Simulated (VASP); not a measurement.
OSZICAR of a VASP run on KI (rock salt):

OSZICAR:
```
       N       E                     dE             d eps       ncg     rms          rms(c)
DAV:   1     0.983984077893E+02    0.98398E+02   -0.72183E+03   384   0.116E+03
DAV:   2     0.183801817472E+01   -0.96560E+02   -0.88991E+02   456   0.269E+02
DAV:   3    -0.317837669347E+01   -0.50164E+01   -0.49749E+01   500   0.555E+01
DAV:   4    -0.340156640152E+01   -0.22319E+00   -0.22294E+00   648   0.109E+01
DAV:   5    -0.340354565415E+01   -0.19793E-02   -0.19792E-02   492   0.110E+00    0.119E+01
DAV:   6    -0.333942258087E+01    0.64123E-01   -0.82764E-02   480   0.205E+00    0.768E+00
DAV:   7    -0.333604028645E+01    0.33823E-02   -0.13384E-01   472   0.246E+00    0.648E-01
DAV:   8    -0.333390968048E+01    0.21306E-02   -0.22489E-02   472   0.134E+00    0.143E-01
DAV:   9    -0.333406131232E+01   -0.15163E-03   -0.92738E-04   512   0.246E-01    0.988E-02
DAV:  10    -0.333412900112E+01   -0.67689E-04   -0.10966E-04   480   0.980E-02    0.646E-02
DAV:  11    -0.333413118245E+01   -0.21813E-05   -0.17967E-05   492   0.464E-02    0.966E-03
DAV:  12    -0.333413132692E+01   -0.14446E-06   -0.16879E-06   540   0.107E-02    0.734E-03
DAV:  13    -0.333413136523E+01   -0.38310E-07   -0.56079E-07   492   0.608E-03
   1 F= 0.59399946E+01 E0= 0.59399946E+01  d E =0.593999E+01
```

Q: Which electronic solver shows in the log?

A: It is blocked Davidson (ALGO = Normal, or the opening steps of other solvers). The INCAR had ALGO = Normal.

Q: Can the final energy be trusted as converged?

A: The calculation finished and met its thresholds. It stopped with EDIFF = 1E-7, NELM = 100, NSW = 40 and EDIFFG = -0.01 after 1 ionic step (PBE GGA, plane waves, VASP's PBE PAW potentials (set 64)).

The compound is KI in the rock salt structure. It was relaxed first under an external pressure of 30 GPa, and this run continues at the same pressure (PSTRESS = 300). F in the last line is therefore the enthalpy, with the pV term, while the energy itself is the -3.334 eV of the last DAV line. Rock salt is held here by the starting cell and symmetry: at such pressures real KI takes the CsCl structure.
